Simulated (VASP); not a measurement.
Calculation: PBE GGA, VASP's PBE PAW potentials (set 64) (plane waves; VASP).

Input for VASP

### INCAR
```
! general
SYSTEM  = Sb
PREC    = Accurate
ENCUT   = 520   ! plane-wave cut-off (eV)
LREAL   = .FALSE.   ! projection in real space or not
LASPH   = .TRUE.   ! aspherical one-centre terms

! electronic loop
EDIFF   = 1E-6   ! SCF stop (eV)
NELM    = 100   ! most electronic steps
ALGO    = Normal   ! blocked Davidson
LMAXMIX = 4   ! l cut-off of mixed one-centre charges

! smearing
ISMEAR  = 0   ! Gaussian
SIGMA   = 0.05   ! width (eV)

! functional
GGA     = PE   ! PBE

! ions
IBRION  = 2   ! conjugate gradients
NSW     = 60
ISIF    = 3
EDIFFG  = -0.01   ! ionic stop

! output
LWAVE   = .FALSE.
LCHARG  = .FALSE.
```

KPOINTS:
```
Automatic
0
Gamma
7 7 7
0 0 0
```

File POSCAR:
```
Sb
1
    4.0326912921    -2.1899403479     0.0037048879
    4.0326912921     2.1899403479     0.0037048879
    2.8401422410    -0.0000000000     3.6044475036
Sb
2
Direct
  0.2330318385   0.2330318385   0.2330318385
  0.7669681615   0.7669681615   0.7669681615
```

POTCAR, in this order: Sb (PBE.64 set). Program: vasp_std.

Output of the run:

OUTCAR:
```
 ion  position               nearest neighbor table
   1  0.233  0.233  0.233-   2 2.95   2 2.95   2 2.95   2 3.42   2 3.42   2 3.42
   2  0.767  0.767  0.767-   1 2.95   1 2.95   1 2.95   1 3.42   1 3.42   1 3.42
  LATTYP: Found a trigonal (rhomboedric) cell.
 ALAT       =     4.5889488460
 COS(alpha) =     0.5445211121
 Subroutine PRICEL returns:
 Original cell was already a primitive cell.
 Subroutine GETGRP returns: Found 12 space group operations
The static configuration has the point symmetry D_3d.
The dynamic configuration has the point symmetry D_3d.
 Subroutine INISYM returns: Found 12 space group operations
 Subroutine IBZKPT returns following result:
 Found     44 irreducible k-points:

 Following reciprocal coordinates:
            Coordinates               Weight
  0.000000  0.000000  0.000000      1.000000
  0.142857 -0.000000 -0.000000      6.000000
  0.285714 -0.000000 -0.000000      6.000000
  0.428571 -0.000000  0.000000      6.000000
  0.142857  0.142857 -0.000000      6.000000
  0.285714  0.142857 -0.000000     12.000000
  0.428571  0.142857  0.000000     12.000000
 -0.428571  0.142857 -0.000000     12.000000
 -0.285714  0.142857  0.000000     12.000000
 -0.142857  0.142857  0.000000      6.000000
  0.285714  0.285714 -0.000000      6.000000
  0.428571  0.285714 -0.000000     12.000000
 -0.428571  0.285714  0.000000     12.000000
 -0.285714  0.285714  0.000000      6.000000
  0.428571  0.428571  0.000000      6.000000
 -0.428571  0.428571  0.000000      6.000000
  0.142857  0.142857  0.142857      2.000000
  0.285714  0.142857  0.142857      6.000000
  0.428571  0.142857  0.142857      6.000000
 -0.428571  0.142857  0.142857      6.000000
 -0.285714  0.142857  0.142857      6.000000
 -0.142857  0.142857  0.142857      6.000000
  0.285714  0.285714  0.142857      6.000000
...
```

**OSZICAR**
```
       N       E                     dE             d eps       ncg     rms          rms(c)
DAV:   1     0.402075881468E+02    0.40208E+02   -0.37083E+03   792   0.876E+02
DAV:   2    -0.677930027575E+01   -0.46987E+02   -0.45876E+02  1189   0.124E+02
DAV:   3    -0.828163777519E+01   -0.15023E+01   -0.15003E+01   939   0.283E+01
DAV:   4    -0.829451002768E+01   -0.12872E-01   -0.12863E-01   911   0.308E+00
DAV:   5    -0.829464615756E+01   -0.13613E-03   -0.13613E-03   907   0.328E-01    0.279E+00
DAV:   6    -0.829486984359E+01   -0.22369E-03   -0.20965E-03   905   0.420E-01    0.168E+00
DAV:   7    -0.829489966866E+01   -0.29825E-04   -0.54551E-03   804   0.655E-01    0.870E-02
DAV:   8    -0.829502709956E+01   -0.12743E-03   -0.15307E-04   904   0.970E-02    0.204E-02
DAV:   9    -0.829505325671E+01   -0.26157E-04   -0.35268E-05   814   0.448E-02    0.435E-03
DAV:  10    -0.829505413758E+01   -0.88087E-06   -0.29465E-06   931   0.116E-02
   1 F= -.82950541E+01 E0= -.82950541E+01  d E =-.829505E+01
       N       E                     dE             d eps       ncg     rms          rms(c)
DAV:   1    -0.829516152691E+01   -0.10827E-03   -0.18471E-03   845   0.258E-01    0.245E-02
DAV:   2    -0.829514447410E+01    0.17053E-04   -0.53678E-05   851   0.543E-02    0.141E-02
DAV:   3    -0.829513790328E+01    0.65708E-05   -0.30418E-05   906   0.303E-02    0.289E-03
DAV:   4    -0.829513808579E+01   -0.18251E-06   -0.16153E-06   580   0.993E-03
   2 F= -.82951381E+01 E0= -.82951381E+01  d E =-.839482E-04
       N       E                     dE             d eps       ncg     rms          rms(c)
DAV:   1    -0.829516455352E+01   -0.26650E-04   -0.82450E-04   843   0.172E-01    0.158E-02
DAV:   2    -0.829515668656E+01    0.78670E-05   -0.24277E-05   852   0.364E-02    0.908E-03
DAV:   3    -0.829515384506E+01    0.28415E-05   -0.14046E-05   903   0.207E-02    0.206E-03
DAV:   4    -0.829515395499E+01   -0.10993E-06   -0.72899E-07   406   0.681E-03
   3 F= -.82951540E+01 E0= -.82951539E+01  d E =-.998174E-04
       N       E                     dE             d eps       ncg     rms          rms(c)
DAV:   1    -0.829519194143E+01   -0.38096E-04   -0.19348E-03   820   0.254E-01    0.238E-02
DAV:   2    -0.829518220273E+01    0.97387E-05   -0.49049E-05   818   0.540E-02    0.143E-02
DAV:   3    -0.829517330191E+01    0.89008E-05   -0.19437E-05   891   0.247E-02    0.341E-03
DAV:   4    -0.829517331364E+01   -0.11732E-07   -0.50145E-07   409   0.586E-03
   4 F= -.82951733E+01 E0= -.82951733E+01  d E =-.193586E-04
```

OUTCAR:
```
------------------------ aborting loop because EDIFF is reached ----------------------------------------
  FORCE on cell =-STRESS in cart. coord.  units (eV):
  Direction    XX          YY          ZZ          XY          YZ          ZX
  --------------------------------------------------------------------------------------
  Total       -0.0078675     -0.0105321     -0.0102398      0.0000000      0.0000000      0.0008825
  in kB       -0.1982179     -0.2653531     -0.2579891      0.0000000      0.0000000      0.0222349
  external PRESSURE =      -0.2405200 kB  Pullay stress =       0.0000000 kB
  volume of cell :       63.59
      direct lattice vectors                 reciprocal lattice vectors
     4.021811709 -2.192938007 -0.001721529     0.124280342 -0.228004621 -0.097509362
     4.021811709  2.192938007 -0.001721529     0.124280342  0.228004621 -0.097509362
     2.827630260  0.000000000  3.603949898     0.000118732  0.000000000  0.277380180
 POSITION                                       TOTAL-FORCE (eV/Angst)
 -----------------------------------------------------------------------------------
      2.53245      0.00000      0.83874         0.005146      0.000000      0.001704
      8.33880      0.00000      2.76177        -0.005146     -0.000000     -0.001704
 -----------------------------------------------------------------------------------
    total drift:                                0.000000      0.000000     -0.000000
  FREE ENERGIE OF THE ION-ELECTRON SYSTEM (eV)
  ---------------------------------------------------
  free  energy   TOTEN  =        -8.2951733136 eV

  energy  without entropy=       -8.2951732954  energy(sigma->0) =       -8.29517330

 reached required accuracy - stopping structural energy minimisation
```
(Selected blocks of OUTCAR.)

### CONTCAR
```
Sb
   1.00000000000000
     4.0218117093042931   -2.1929380069010138   -0.0017215293140276
     4.0218117093042931    2.1929380069010138   -0.0017215293140276
     2.8276302604347947    0.0000000000000000    3.6039498976992701
  Sb
     2
Direct
     0.2329493556530679    0.2329493556530679    0.2329493556530557
     0.7670506443469320    0.7670506443469320    0.7670506443469444
```

File OUTCAR:
```
 val. band max:        6.4213100952   @ k =   0.4286   0.2857   0.2857

 cond. band min:       6.7514266928   @ k =   0.4286  -0.0000   0.0000


 Fermi energy:         6.5863713790

 k-point     1 :       0.0000    0.0000    0.0000
  band No.  band energies     occupation
      1      -5.6864      2.00000
      2       1.6045      2.00000
      3       4.7509      2.00000
      4       4.9295      2.00000
      5       4.9295      2.00000
      6       8.6423      0.00000
      7       9.2534      0.00000
      8       9.2534      0.00000
      9      11.7858      0.00000

 k-point     2 :       0.1429   -0.0000   -0.0000
  band No.  band energies     occupation
      1      -5.4737      2.00000
      2       0.8217      2.00000
      3       4.7753      2.00000
      4       4.8819      2.00000
      5       5.2081      2.00000
      6       8.4690      0.00000
      7       8.7347      0.00000
      8       8.7950      0.00000
      9      11.2542      0.00000

 k-point     3 :       0.2857   -0.0000   -0.0000
  band No.  band energies     occupation
      1      -4.8452      2.00000
      2      -0.7347      2.00000
      3       4.7957      2.00000
      4       4.8088      2.00000
      5       5.6661      2.00000
      6       7.6099      0.00000
      7       7.7863      0.00000
      8       7.9164      0.00000
      9      11.8684      0.00000

 k-point     4 :       0.4286   -0.0000    0.0000
  band No.  band energies     occupation
      1      -3.8619      2.00000
      2      -2.2953      2.00000
      3       4.7858      2.00000
      4       4.8995      2.00000
      5       6.1169      2.00000
      6       6.7514      0.00000
      7       7.0238      0.00000
      8       7.3224      0.00000
      9      13.4147      0.00000

 k-point     5 :       0.1429    0.1429   -0.0000
  band No.  band energies     occupation
      1      -5.4178      2.00000
      2       0.7514      2.00000
      3       4.2706      2.00000
...
```

Unless said otherwise, spin-orbit coupling is left out, though it shifts the bands of the heavy elements here.

The compound is Sb in the a7 structure. This run relaxes it. Antimony is a semimetal: the gap between the printed band edges is an artefact of the 7 × 7 × 7 mesh, which misses the small electron and hole pockets. Symmetry was kept, so distortions that lower it aren't found. The start is the result of an earlier pass.
